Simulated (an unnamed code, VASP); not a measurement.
# Two plane-wave programs on TiSe

The input INCAR:

```
SYSTEM = TiSe
PREC = Accurate
ENCUT = 520
EDIFF = 1E-7
ISMEAR = -1
SIGMA = 0.05
LREAL = .FALSE.
LASPH = .TRUE.
NELM = 60
ALGO = Normal
ISIF = 2
LWAVE = .FALSE.
LCHARG = .FALSE.
GGA = PS
NBANDS = 26
```

The input KPOINTS:

```
regular mesh
0
G
  7 7 5
  0 0 0
```

POSCAR

```
TiSe
1.0
    4.0930604745      0.0000000000      0.0000000000
    0.0000000000      4.0930604745      0.0000000000
    0.0000000000      0.0000000000      5.8622576395
Se Ti
2 2
Direct
    0.0000000000      0.5000000000      0.7605560000
    0.5000000000      0.0000000000      0.2394440000
    0.0000000000      0.0000000000      0.0000000000
    0.5000000000      0.5000000000      0.0000000000
```

File input.yaml:

```yaml
crystal:
  lattice:
    - [4.0930604745, 0.0, 0.0]
    - [0.0, 4.0930604745, 0.0]
    - [0.0, 0.0, 5.8622576395]
  atoms:
    - { symbol: Se, position: [0.0, 0.5, 0.760556] }
    - { symbol: Se, position: [0.5, 0.0, 0.239444] }
    - { symbol: Ti, position: [0.0, 0.0, 0.0] }
    - { symbol: Ti, position: [0.5, 0.5, 0.0] }
hamiltonian:
  xc: pbesol
  pseudopotentials: { kind: paw }
kpoints:
  mp_grid: { grid: [7, 7, 5] }
scf:
  occupations: { method: fermi_dirac, width: 0.05 }
output:
  forces: true
  stress: true
  eigenvalues: true
```

Change from the starting cell: volume scaled by 0.94.

Alike in both runs: task single point; functional PBEsol; k mesh 7 × 7 × 5; occupations fermi-dirac, width 0.05 eV; no spin polarisation.

|  | VASP | unnamed code |
| --- | --- | --- |
| version | VASP 6.6.1 | unnamed code |
| potentials or method | VASP PAW PBE potentials, release 64 (Se, Ti_sv) | unnamed-code PAW |
| plane-wave cutoff (eV) | 520 | 420 |
| valence electrons in the cell | 36 | 56 |

The unnamed code gave:

```
gap on the k mesh at the Fermi level (eV)       : none
pressure (GPa)                                  : 1.6
largest component of the traceless stress (GPa) : 0.52
rms of the force components (eV/Å)              : 0.164
```

Task: What did VASP give for the same quantities?

Result: gap on the k mesh at the Fermi level (eV): none; pressure (GPa): 1.8; largest component of the traceless stress (GPa): 0.54; rms of the force components (eV/Å): 0.177.

Atom by atom the forces differ by 0.014 eV/Å (rms over components). A gap of «none» marks a metal or a gap that the smearing closes. With one functional, cell and mesh, what is left measures potentials, basis and numerics. The two sets of potentials don't hold the same shells in valence.

Caveats: this functional lacks dispersion, which binds the layers, so the pressure and a relaxed spacing across them are unreliable; the PAW data sets were made with another functional, which shifts forces and pressure a little (VASP); the PAW data sets come from PBE, with cores solved anew for the run's functional, which leaves a small shift of forces and pressure (unnamed code).

Run times:

- unnamed code: 4.6 s of wall time on 1 thread of an Intel Xeon at 2.3 GHz, started by `dft run input.yaml --threads 1 --pin off --max-ram 3584MiB --backend cpu --events-out ev --progress --plain --runs-dir out`.

Each time is that of a single run on a host shared with other jobs, which can slow it. A time includes anything else that the run computed. The unnamed code was a development build.
